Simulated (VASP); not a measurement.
# GeHBr: screened Coulomb integrals of an active space by constrained RPA

GeHBr, molecule in box, 3 atoms in the cell. PBE, constrained RPA for the effective Coulomb interaction; PAW potentials Ge_d_GW, Br_GW, H_GW (PBE set).

Room added around the molecule (Å): 8; Target states: HOMO-1 to LUMO+1; Empty bands asked for: 275; Cutoff of the response function (eV): 80.

## Input

INCAR.step1:
```
SYSTEM = GeHBr
ENCUT = 420 ; PREC = Accurate
ISMEAR = -1 ; SIGMA = 0.02
LASPH = .TRUE. ; EDIFF = 1E-7
GGA = PE ; ALGO = Normal
NELM = 150 ; LWAVE = .TRUE.
LCHARG = .FALSE.
```

INCAR.step2, as INCAR.step1 but for:
```
- NELM = 150
+ NELM = 40
+ NELMIN = 12
+ NBANDS = 286
+ LOPTICS = .TRUE.
```

INCAR.step3:
```
ENCUT = 420 ; PREC = Accurate
ISMEAR = -1 ; SIGMA = 0.02
LASPH = T ; GGA = PE
ALGO = CRPA ; NBANDS = 288
ENCUTGW = 80 ; PRECFOCK = Fast
LOCALIZED_BASIS = BLOCH ; LWAVE = F
LCHARG = F ; NCRPA_BANDS = 10 11 12 13
NTARGET_STATES = 10 11 12 13
```

KPOINTS:
```
k-points
0
Gamma
  1 1 1
```

POSCAR:
```
GeHBr
1.0
    9.7200000000      0.0000000000      0.0000000000
    0.0000000000     10.2800000000      0.0000000000
    0.0000000000      0.0000000000      9.1600000000
Ge Br H
1 1 1
Direct
    0.5560288100      0.3892461100      0.5161190000
    0.5883539100      0.6107538900      0.5632696500
    0.4116460900      0.4123686800      0.4367303500
```

Commands (each step's output is kept before the next begins):
```
cat potpaw_PBE.64/Ge_d_GW/POTCAR potpaw_PBE.64/Br_GW/POTCAR potpaw_PBE.64/H_GW/POTCAR > POTCAR
cp INCAR.step1 INCAR
mpirun -np 4 vasp_std > vasp.out
cp INCAR.step2 INCAR
mpirun -np 4 vasp_std > vasp.out
cp INCAR.step3 INCAR
mpirun -np 4 vasp_std > vasp.out
```

## Result

- Screened Coulomb integral, mean over all pairs of target states (eV): 6.38
- Bare Coulomb integral, mean over all pairs (eV): 7.61
- Screened exchange between different states, mean (eV): 0.37
- Bare exchange between different states, mean (eV): 0.65

Target levels:

| Band | Energy (eV) | Occupation |
|---|---|---|
| 10 | -7.11 | 1.00 |
| 11 | -5.62 | 1.00 |
| 12 | -3.47 | 0.00 |
| 13 | -1.03 | 0.00 |

Screened density-density integrals (eV):

| Band | 10 | 11 | 12 | 13 |
|---|---|---|---|---|
| 10 | 7.56 | 6.57 | 6.10 | 6.01 |
| 11 | 6.57 | 7.01 | 6.35 | 6.03 |
| 12 | 6.10 | 6.35 | 7.17 | 6.02 |
| 13 | 6.01 | 6.03 | 6.02 | 6.17 |

Screened exchange integrals (eV):

| Band | 10 | 11 | 12 | 13 |
|---|---|---|---|---|
| 10 | 7.56 | 0.81 | 0.20 | 0.35 |
| 11 | 0.81 | 7.01 | 0.31 | 0.31 |
| 12 | 0.20 | 0.31 | 7.17 | 0.27 |
| 13 | 0.35 | 0.31 | 0.27 | 6.17 |

Bare density-density integrals (eV):

| Band | 10 | 11 | 12 | 13 |
|---|---|---|---|---|
| 10 | 9.89 | 7.89 | 6.90 | 7.06 |
| 11 | 7.89 | 8.44 | 7.48 | 7.07 |
| 12 | 6.90 | 7.48 | 8.95 | 7.19 |
| 13 | 7.06 | 7.07 | 7.19 | 7.28 |

Limits: another level lies only 0.08 eV from the targets, so small changes of the settings can swap it in.

VASP 6.6.1 took 46 s on 4 cores (Intel Xeon 6975P-C (Granite Rapids)), a shared host.
